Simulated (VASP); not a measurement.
# AgF (I-4m2) in VASP: single point with r2SCAN

Aim: the single point of AgF with r2SCAN.

All numbers are computed with VASP 6.6.1; they aren't measurements. Logs are shortened: lines on timing, memory, paths and dates and some standing lists are left out, and cuts for length are marked.

## Step 1: The cell of the first run

Symmetry: I-4m2, No. 119, tetragonal system. Conventional cell: a = 3.678 Å, b = 3.678 Å, c = 5.348 Å, α = 90.00°, β = 90.00°, γ = 90.00°. Ag (site symmetry -4m2) has 4 F at 2.27 Å within 3.0 Å. Within 3.0 Å of F (site symmetry -4m2) lie 4 Ag at 2.27 Å.

## Step 2: Single point, r2SCAN (biaxial xy strain -2.8%)

File POSCAR:

```
AgF
1.0
    0.0000000000      2.6006414830      2.6741814736
    2.6006414830      0.0000000000      2.6741814736
    2.6006414830      2.6006414830      0.0000000000
Ag F
1 1
Direct
    0.0000000000      0.0000000000      0.0000000000
    0.2500000000      0.2500000000      0.2500000000
```

File INCAR.step1:

```
SYSTEM = AgF
PREC     = Accurate       ! precision mode
ENCUT    = 770            ! plane-wave cutoff, eV
ISMEAR   = -1             ! smearing method
SIGMA    = 0.02           ! smearing width, eV
LREAL    = .FALSE.        ! projectors in reciprocal space
LASPH    = .TRUE.         ! aspherical terms in the spheres
NELM     = 120            ! most SCF steps
NBANDS   = 20             ! bands
GGA      = PE             ! functional
ALGO     = Normal         ! electronic algorithm
EDIFF    = 1E-5           ! SCF threshold, eV
LWAVE    = .TRUE.         ! write WAVECAR
LCHARG   = .FALSE.        ! write CHGCAR
GGA_COMPAT= .FALSE.
```

File INCAR.step2:

```
SYSTEM = AgF
PREC     = Accurate       ! precision mode
ENCUT    = 770            ! plane-wave cutoff, eV
EDIFF    = 1E-6           ! SCF threshold, eV
ISMEAR   = -1             ! smearing method
SIGMA    = 0.02           ! smearing width, eV
LREAL    = .FALSE.        ! projectors in reciprocal space
LASPH    = .TRUE.         ! aspherical terms in the spheres
NELM     = 120            ! most SCF steps
ALGO     = Normal         ! electronic algorithm
ISIF     = 2              ! what is computed and relaxed
LWAVE    = .FALSE.        ! write WAVECAR
LCHARG   = .TRUE.         ! write CHGCAR
METAGGA  = R2SCAN         ! meta-GGA
LMIXTAU  = .TRUE.       
LELF     = .TRUE.         ! ELF
LVHAR    = .TRUE.       
NBANDS   = 20             ! bands
ISTART   = 1            
GGA_COMPAT= .FALSE.
```

File KPOINTS:

```
Automatic mesh
0
G
  8 8 8
  0 0 0
```

Potentials or basis: VASP PAW PBE potentials, release 64 (Ag_sv_GW, F).

Launch:

```bash
$ cat potpaw_PBE.64/Ag_sv_GW/POTCAR potpaw_PBE.64/F/POTCAR > POTCAR
$ cp INCAR.step1 INCAR
$ mpirun -np 1 vasp_std > vasp.out
$ cp INCAR.step2 INCAR
$ mpirun -np 1 vasp_std > vasp.out
```

OUTCAR:

```text
SYSTEM = AgF
   PREC = Accurate
   ENCUT = 770
   EDIFF = 1E-6
   ISMEAR = -1
   LREAL = .FALSE.
   LASPH = .TRUE.
   NELM = 120
   ISIF = 2
   METAGGA = R2SCAN
   ISTART = 1

 ion  position               nearest neighbor table
   1  0.000  0.000  0.000-   2 2.27   2 2.27   2 2.27   2 2.27
   2  0.250  0.250  0.250-   1 2.27   1 2.27   1 2.27   1 2.27

  LATTYP: Found a body centered tetragonal cell.
 ALAT       =     3.6778624561
 C/A-ratio  =     1.4542041773

  Lattice vectors:

 A1 = (  -2.6006414830,   0.0000000000,   2.6741814736)
 A2 = (   2.6006414830,   0.0000000000,   2.6741814736)
 A3 = (   0.0000000000,   2.6006414830,  -2.6741814736)

Analysis of symmetry for initial positions (statically):
=====================================================================
 Subroutine PRICEL returns:
 Original cell was already a primitive cell.

 Routine SETGRP: Setting up the symmetry group for a
 body centered tetragonal supercell.

 Subroutine GETGRP returns: Found  8 space group operations
 (whereof  8 operations were pure point group operations)
 out of a pool of 16 trial point group operations.

The static configuration has the point symmetry D_2d.

Analysis of symmetry for dynamics (positions and initial velocities):
=====================================================================
 Subroutine PRICEL returns:
 Original cell was already a primitive cell.

 Routine SETGRP: Setting up the symmetry group for a
 body centered tetragonal supercell.

 Subroutine GETGRP returns: Found  8 space group operations
 (whereof  8 operations were pure point group operations)
 out of a pool of 16 trial point group operations.

The dynamic configuration has the point symmetry D_2d.

 Subroutine INISYM returns: Found  8 space group operations
 (whereof  8 operations are pure point group operations),
 and found     1 'primitive' translations

----------------------------------------------------------------------------------------

                                     Primitive cell

  volume of cell :      36.1728

  direct lattice vectors                    reciprocal lattice vectors
     0.000000000  2.600641483  2.674181474    -0.192260257  0.192260257  0.186973100
     2.600641483  0.000000000  2.674181474     0.192260257 -0.192260257  0.186973100
     2.600641483  2.600641483  0.000000000     0.192260257  0.192260257 -0.186973100

[... 71 lines left out ...]
   NGX,Y,Z   is equivalent  to a cutoff of  16.04, 16.04, 16.27 a.u.
   NGXF,Y,Z  is equivalent  to a cutoff of  32.09, 32.09, 32.55 a.u.
 SYSTEM =  AgF
   PREC   = accura    normal or accurate (medium, high low for compatibility)
   ISTART =      1    job   : 0-new  1-cont  2-samecut
   ICHARG =      0    charge: 1-file 2-atom 10-const
   ISPIN  =      1    spin polarized calculation?
   LNONCOLLINEAR =      F non collinear calculations
   LSORBIT =      F    spin-orbit coupling
   LASPH  =      T    aspherical Exc in radial PAW
   ENCUT  =  770.0 eV  56.59 Ry    7.52 a.u.   8.44  8.44  8.32*2*pi/ulx,y,z
   NELM   =    120;   NELMIN=  2; NELMDL=  0     # of ELM steps
   EDIFF  = 0.1E-05   stopping-criterion for ELM
   LREAL  =      F    real-space projection
[... 7 lines left out ...]
   TEBEG  =    0.0;   TEEND  =   0.0 temperature during run
   PSTRESS=    0.0 pullay stress
   NELECT =      26.0000    total number of electrons
   NUPDOWN=      -1.0000    fix difference up-down
   EMIN   =  10.00;   EMAX   =-10.00  energy-range for DOS
   EFERMI =   0.00;   METHOD = LEGACY
   ISMEAR =    -1;   SIGMA  =   0.02  broadening in eV -4-tet -1-fermi 0-gaus
   EFERMI_NEDOS =   21; number of points for ismear=-14 and -15
   IALGO  =     38    algorithm
   IMIX   =      4    mixing-type and parameters
     AMIX     =   0.40;   BMIX     =  1.00
     AMIX_MAG =   1.60;   BMIX_MAG =  1.00
  volume/ion in A,a.u.               =      18.09       122.05
  Fermi-wavevector in a.u.,A,eV,Ry     =   1.466466  2.771219 29.259635  2.150523
  Thomas-Fermi vector in A             =   2.582200
   LORBIT       =      0    0 simple, 1 ext, 2 COOP (PROOUT), +10 PAW based schemes
   METAGGA = R2SCAN    functional components
   LHFCALC =     F    Hartree Fock is set to
   AEXX    =    0.0000 exact exchange contribution
   IVDW    =     0    specifies the selected vdW correction
   LEPSILON=     F    determine dielectric tensor
   LRPA    =     F    only Hartree local field effects (RPA)
 non-spin polarized calculation
  energy-cutoff  :      770.00
  volume of cell :       36.17
 maximum number of plane-waves:      1776
 NGX is ok and might be reduce to    36
   NGX = 17   NGY = 17   NGZ = 17

 number of electron      26.0000001 magnetization

 Free energy of the ion-electron system (eV)
  ---------------------------------------------------
  ext. energy  EPLUGINS =         0.00000000
  ---------------------------------------------------
  free energy    TOTEN  =       -24.37827095 eV

  energy without entropy =      -24.37826226  energy(sigma->0) =      -24.37826660

 E-fermi :   1.0053     XC(G=0): -10.0562

 val. band max:        0.8787187310   @ k =   0.0000   0.0000   0.0000
 cond. band min:       1.1026394165   @ k =   0.0000   0.0000   0.0000
 fundamental gap:      0.2239206855
 Fermi energy:         1.0053339397

 k-point     1 :       0.0000    0.0000    0.0000
  band No.  band energies     occupation
      1     -90.5124      2.00000
      2     -53.2081      2.00000
      3     -53.2081      2.00000
      4     -53.2027      2.00000
      5     -22.6953      2.00000
      6      -3.9887      2.00000
[... 541 lines left out ...]
     19      19.3234      0.00000
     20      20.4957      0.00000

 [... further k-points ...]

------------------------ aborting loop because EDIFF is reached ----------------------------------------

  FORCE on cell =-STRESS in cart. coord.  units (eV):
  Direction    XX          YY          ZZ          XY          YZ          ZX
  --------------------------------------------------------------------------------------
  -------------------------------------------------------------------------------------
  Total        0.6234429      0.6234429      0.7115385      0.0000000     -0.0000000      0.0000000
  in kB       27.6137541     27.6137541     31.5157117      0.0000000     -0.0000000      0.0000000
  external PRESSURE =      28.9144066 kB  Pullay stress =       0.0000000 kB

 VOLUME and BASIS-vectors are now :
 -----------------------------------------------------------------------------
  energy-cutoff  :      770.00
  volume of cell :       36.17
      direct lattice vectors                 reciprocal lattice vectors
     0.000000000  2.600641483  2.674181474    -0.192260257  0.192260257  0.186973100
     2.600641483  0.000000000  2.674181474     0.192260257 -0.192260257  0.186973100
     2.600641483  2.600641483  0.000000000     0.192260257  0.192260257 -0.186973100

 POSITION                                       TOTAL-FORCE (eV/Angst)
 -----------------------------------------------------------------------------------
      0.00000      0.00000      0.00000         0.000000      0.000000      0.000000
      1.30032      1.30032      1.33709        -0.000000     -0.000000     -0.000000
 -----------------------------------------------------------------------------------
    total drift:                                0.000000      0.000000     -0.000000

  FREE ENERGIE OF THE ION-ELECTRON SYSTEM (eV)
  ---------------------------------------------------
  free  energy   TOTEN  =       -24.3782709454 eV

  energy  without entropy=      -24.3782622625  energy(sigma->0) =      -24.37826660
```

OSZICAR.step1:

```text
N       E                     dE             d eps       ncg     rms          rms(c)
DAV:   1     0.460403791918E+03    0.46040E+03   -0.19001E+04  2384   0.196E+03
DAV:   2     0.286697464623E+02   -0.43173E+03   -0.40258E+03  2376   0.665E+02
DAV:   3    -0.546093727886E+01   -0.34131E+02   -0.33048E+02  3340   0.207E+02
DAV:   4    -0.643197356255E+01   -0.97104E+00   -0.96310E+00  3076   0.315E+01
DAV:   5    -0.646820216429E+01   -0.36229E-01   -0.36220E-01  3308   0.670E+00    0.841E+00
DAV:   6    -0.436567820289E+01    0.21025E+01   -0.12480E+01  3776   0.504E+01    0.464E+00
DAV:   7    -0.420204108867E+01    0.16364E+00   -0.64329E-01  3340   0.188E+01    0.207E+00
DAV:   8    -0.416720282241E+01    0.34838E-01   -0.20502E-01  3672   0.774E+00    0.527E-01
DAV:   9    -0.416255990233E+01    0.46429E-02   -0.26651E-02  3788   0.378E+00    0.169E-01
DAV:  10    -0.416287613099E+01   -0.31623E-03   -0.18670E-03  3172   0.509E-01    0.621E-02
DAV:  11    -0.416286124446E+01    0.14887E-04   -0.45968E-05  2796   0.576E-02    0.582E-02
DAV:  12    -0.416290456455E+01   -0.43320E-04   -0.89384E-04  3220   0.252E-01    0.825E-02
DAV:  13    -0.416281606376E+01    0.88501E-04   -0.22828E-04  3528   0.135E-01    0.127E-02
DAV:  14    -0.416281562613E+01    0.43763E-06   -0.67684E-06  1712   0.367E-02
   1 F= -.41628156E+01 E0= -.41626641E+01  d E =-.303068E-03
```

It took 3.1 min on 1 thread of Intel Xeon Platinum 8488C (Sapphire Rapids), shared host; peak memory 0.28 GiB.

What came out:

* Free energy: -24.3783 eV
* Pressure: 2.9 GPa
* Band gap on the k mesh: 0.22 eV

Caveat: the cell differs from its parent crystal (biaxial xy strain -2.8%); the structure was generated, so it needn't be the stable form of AgF; semilocal functionals underestimate gaps, and a narrow one can read as zero; the PAW data sets were made with another functional, which shifts forces and pressure a little.
